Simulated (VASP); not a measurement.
# H19C2NO8 in VASP: notebook, part 3 of 3

VASP 6.6.1. Earlier steps stand in the parts before.

## (7) Single point, LDA

Contents of INCAR:

```
PREC = Accurate ; ENCUT = 520
EDIFF = 1E-6 ; ISMEAR = -1
SIGMA = 0.02 ; LREAL = Auto
LASPH = T ; NELM = 100
ALGO = Normal ; ISIF = 2
LWAVE = F ; LCHARG = F
GGA = CA ; NBANDS = 61
```

Contents of KPOINTS:

```
Automatic mesh
0
Gamma
  1 1 1
```

Contents of POSCAR:

```
H19C2NO8
1.0
    6.8894190000      0.0000000000      0.0000000000
    0.0000000000      6.8894190000      0.0000000000
    0.0000000000      0.0000000000      6.8894190000
O H C N
8 19 2 1
Direct
    0.5942300795      0.5276061740      0.9309348147
    0.9545652543      0.5683352979      0.0298718949
    0.0907768855      0.1919465197      0.9732896199
    0.7993562302      0.0793245410      0.7615446237
   -0.0152697927      0.7034700604      0.6488791000
    0.3333953124      0.7007557531      0.1611456641
    0.4904477431      0.0377245164      1.0335414351
    0.8195611270      0.4524764715      0.3702198981
    0.5604971914      0.4065800033      1.0003891475
    0.5024371431      0.6107046182      1.0051645864
    0.9526347577      0.5360974561      0.1667484588
    0.8107214846      0.5491029069     -0.0050802542
    0.0577116880      0.3312470906      0.9770199780
    0.0750280974      0.1773299026      1.1162770039
    0.9177987287      0.1258886998      0.8431915667
    0.8472848001     -0.0286671489      0.6810008217
    0.1137831797      0.7588158014      0.6021262461
    0.0078961666      0.6263082562      0.7646363213
    0.3844591249      0.8381258274      0.1458323264
    0.1899579631      0.7025120696      0.1437566796
    0.3752275772      0.0968296456      0.9880659022
    0.6014150105      0.0304670104      0.9312976900
    0.8189079515      0.5557507825      0.4726233083
    0.7977305488      0.3324953817      0.4386872101
    0.4025883750      0.4034302457      0.4430126837
    0.2975287176      0.3497682461      0.6642504978
    0.5059788061      0.2138206429      0.5998764192
    0.3696102676      0.2811557840      0.5430646619
    0.2518499746      0.1437276496      0.4480639079
    0.1263967252      0.0543296902      0.3779273695
```

Potentials or basis: VASP PAW LDA potentials, release 64 (O, H, C, N).

Run with:

```
> cat potpaw_LDA.64/O/POTCAR potpaw_LDA.64/H/POTCAR potpaw_LDA.64/C/POTCAR potpaw_LDA.64/N/POTCAR > POTCAR
> mpirun -np 1 vasp_gam > vasp.out
```

OUTCAR:

```text
PREC = Accurate
   ENCUT = 520
   EDIFF = 1E-6
   ISMEAR = -1
   LREAL = Auto
   LASPH = T
   NELM = 100
   ISIF = 2
   GGA = CA

 ion  position               nearest neighbor table
   1  0.594  0.528  0.931-   9 0.99  10 0.99
   2  0.955  0.568  0.030-  11 0.97  12 1.03
   3  0.091  0.192  0.973-  13 0.99  14 1.00
   4  0.799  0.079  0.762-  16 0.99  15 1.04
   5  0.985  0.703  0.649-  18 0.97  17 1.02
   6  0.333  0.701  0.161-  20 1.00  19 1.02
   7  0.490  0.038  0.034-  21 0.95  22 1.04
   8  0.820  0.452  0.370-  24 0.96  23 1.00
   9  0.560  0.407  0.000-   1 0.99
  10  0.502  0.611  0.005-   1 0.99
  11  0.953  0.536  0.167-   2 0.97
  12  0.811  0.549  0.995-   2 1.03
  13  0.058  0.331  0.977-   3 0.99
  14  0.075  0.177  0.116-   3 1.00
[... 11 lines left out ...]
  26  0.298  0.350  0.664-  28 1.08
  27  0.506  0.214  0.600-  28 1.12
  28  0.370  0.281  0.543-  26 1.08  25 1.11  27 1.12  29 1.41
  29  0.252  0.144  0.448-  30 1.17  28 1.41
  30  0.126  0.054  0.378-  29 1.17

  LATTYP: Found a simple cubic cell.
 ALAT       =     6.8894190000

  Lattice vectors:

 A1 = (   6.8894190000,   0.0000000000,   0.0000000000)
 A2 = (   0.0000000000,   6.8894190000,   0.0000000000)
 A3 = (   0.0000000000,   0.0000000000,   6.8894190000)

Analysis of symmetry for initial positions (statically):
=====================================================================
 Subroutine PRICEL returns:
 Original cell was already a primitive cell.

 Routine SETGRP: Setting up the symmetry group for a
 simple cubic supercell.

 Subroutine GETGRP returns: Found  1 space group operations
 (whereof  1 operations were pure point group operations)
 out of a pool of 48 trial point group operations.

The static configuration has the point symmetry C_1 .

Analysis of symmetry for dynamics (positions and initial velocities):
=====================================================================
 Subroutine PRICEL returns:
[... 166 lines left out ...]
   GGA     = CA    functional components
   LHFCALC =     F    Hartree Fock is set to
   AEXX    =    0.0000 exact exchange contribution
   IVDW    =     0    specifies the selected vdW correction
   LEPSILON=     F    determine dielectric tensor
   LRPA    =     F    only Hartree local field effects (RPA)
 non-spin polarized calculation
  energy-cutoff  :      520.00
  volume of cell :      327.00
 maximum number of plane-waves:      4415
 NGX is ok and might be reduce to    50
   NGX = 25   NGY = 25   NGZ = 25

 number of electron      80.0000007 magnetization

 Free energy of the ion-electron system (eV)
  ---------------------------------------------------
  ext. energy  EPLUGINS =         0.00000000
  ---------------------------------------------------
  free energy    TOTEN  =      -162.80321915 eV

  energy without entropy =     -162.80321915  energy(sigma->0) =     -162.80321915

 E-fermi :  -3.3805     XC(G=0):  -7.1801

 val. band max:       -3.9286830305   @ k =   0.0000   0.0000   0.0000
 cond. band min:       0.6661548938   @ k =   0.0000   0.0000   0.0000
 fundamental gap:      4.5948379243
 Fermi energy:        -3.3805080862

 k-point     1 :       0.0000    0.0000    0.0000
  band No.  band energies     occupation
      1     -22.7766      2.00000
      2     -22.3079      2.00000
      3     -22.0650      2.00000
      4     -21.8352      2.00000
      5     -21.6667      2.00000
      6     -21.4449      2.00000
[... 44 lines left out ...]
     51       5.6357      0.00000
     52       5.8295      0.00000
 [bands above 52 left out]

------------------------ aborting loop because EDIFF is reached ----------------------------------------

  FORCE on cell =-STRESS in cart. coord.  units (eV):
  Direction    XX          YY          ZZ          XY          YZ          ZX
  --------------------------------------------------------------------------------------
  -------------------------------------------------------------------------------------
  Total       -5.7827072     -1.1476936     -2.3335065     -1.5222341     -0.4031677      2.0067020
  in kB      -28.3330933     -5.6232675    -11.4333056     -7.4583753     -1.9753702      9.8320860
  external PRESSURE =     -15.1298888 kB  Pullay stress =       0.0000000 kB

 VOLUME and BASIS-vectors are now :
 -----------------------------------------------------------------------------
  energy-cutoff  :      520.00
  volume of cell :      327.00
      direct lattice vectors                 reciprocal lattice vectors
     6.889419000  0.000000000  0.000000000     0.145150121  0.000000000  0.000000000
     0.000000000  6.889419000  0.000000000     0.000000000  0.145150121  0.000000000
     0.000000000  0.000000000  6.889419000     0.000000000  0.000000000  0.145150121

 POSITION                                       TOTAL-FORCE (eV/Angst)
 -----------------------------------------------------------------------------------
      4.09390      3.63490      6.41360        -0.031784     -0.911245      0.356127
      6.57640      3.91550      0.20580         0.392852     -0.284208     -1.209101
      0.62540      1.32240      6.70540         0.276087      0.161523      0.817082
      5.50710      0.54650      5.24660         0.108510      0.426494      0.371645
      6.78422      4.84650      4.47040         1.092337      1.094674     -1.420291
      2.29690      4.82780      1.11020        -0.094394      0.303798      0.073256
[... 22 lines left out ...]
      1.73510      0.99020      3.08690        -1.567765     -0.053894     -0.200878
      0.87080      0.37430      2.60370         0.684858     -0.000717     -0.037587
 -----------------------------------------------------------------------------------
    total drift:                                0.007657     -0.005598     -0.001386

  FREE ENERGIE OF THE ION-ELECTRON SYSTEM (eV)
  ---------------------------------------------------
  free  energy   TOTEN  =      -162.8032191509 eV

  energy  without entropy=     -162.8032191509  energy(sigma->0) =     -162.80321915
```

OSZICAR:

```text
N       E                     dE             d eps       ncg     rms          rms(c)
DAV:   1     0.584695854629E+03    0.58470E+03   -0.43101E+04   130   0.121E+03
DAV:   2    -0.114952907854E+03   -0.69965E+03   -0.66468E+03   151   0.285E+02
DAV:   3    -0.178851920092E+03   -0.63899E+02   -0.63373E+02   148   0.925E+01
DAV:   4    -0.179920450356E+03   -0.10685E+01   -0.10647E+01   156   0.135E+01
DAV:   5    -0.179939283972E+03   -0.18834E-01   -0.18829E-01   148   0.173E+00    0.239E+01
DAV:   6    -0.164082682880E+03    0.15857E+02   -0.47688E+01   140   0.263E+01    0.957E+00
DAV:   7    -0.163199391421E+03    0.88329E+00   -0.23365E+00   148   0.554E+00    0.578E+00
DAV:   8    -0.162821614805E+03    0.37778E+00   -0.60442E-01   140   0.353E+00    0.138E+00
DAV:   9    -0.162798562542E+03    0.23052E-01   -0.61819E-02   156   0.109E+00    0.458E-01
DAV:  10    -0.162799647436E+03   -0.10849E-02   -0.22117E-02   148   0.635E-01    0.265E-01
DAV:  11    -0.162801603483E+03   -0.19560E-02   -0.42329E-03   140   0.295E-01    0.117E-01
DAV:  12    -0.162802696204E+03   -0.10927E-02   -0.67514E-04   140   0.120E-01    0.460E-02
DAV:  13    -0.162803138713E+03   -0.44251E-03   -0.19025E-04   132   0.586E-02    0.191E-02
DAV:  14    -0.162803191857E+03   -0.53144E-04   -0.24510E-05   156   0.234E-02    0.105E-02
DAV:  15    -0.162803218477E+03   -0.26620E-04   -0.17003E-05   132   0.198E-02    0.457E-03
DAV:  16    -0.162803219151E+03   -0.67423E-06   -0.19524E-06   124   0.707E-03
   1 F= -.16280322E+03 E0= -.16280322E+03  d E =-.180262E-11
```

Wall time 29 s (1 thread of Intel Xeon Platinum 8259CL at 2.50GHz (Skylake/Cascade Lake), shared host); peak memory 0.29 GiB.

What came out:

- Free energy: -162.8032 eV
- Pressure: -1.5 GPa
- Largest force: 2.787 eV/Å
- Band gap on the k mesh: 4.59 eV, direct

Forces on the atoms (eV/Å):
```
O   -0.032 -0.911  0.356
O    0.393 -0.284 -1.209
O    0.276  0.162  0.817
O    0.109  0.426  0.372
O    1.092  1.095 -1.420
O   -0.094  0.304  0.073
O    2.591 -0.980  0.303
O   -0.096  1.088  0.091
H    0.391 -0.260 -0.442
H   -0.526  0.762  0.190
H   -0.308 -0.429  1.277
H   -0.124  0.401 -0.156
H   -0.185  1.315 -0.644
H    0.114 -1.153  0.018
H   -0.745 -0.579 -0.390
H    0.069 -0.264  0.275
H   -1.553 -0.716  0.475
H    0.165 -0.025  0.925
H   -0.196 -0.356 -0.181
H    0.611  0.136 -0.283
H   -1.583  0.911 -1.068
H   -1.002  0.324  0.555
H    0.463 -0.355 -0.299
H    0.046 -0.730  0.377
H    0.247 -0.208 -0.078
H   -0.568  0.040  0.709
H   -0.095  0.263 -0.168
C    1.424  0.080 -0.235
C   -1.568 -0.054 -0.201
N    0.685 -0.001 -0.038
```

Levels at points of the mesh, in eV from the valence-band top:
| k point | band 37 | band 38 | band 39 | band 40 | band 41 | band 42 | band 43 | band 44 |
| --- | --- | --- | --- | --- | --- | --- | --- | --- |
| (0.00, 0.00, 0.00) | -0.40 | -0.26 | -0.03 | 0.00 | 4.59 | 5.77 | 5.84 | 7.21 |

Caveat: the standard files for N, O and F lose accuracy on very short bonds.
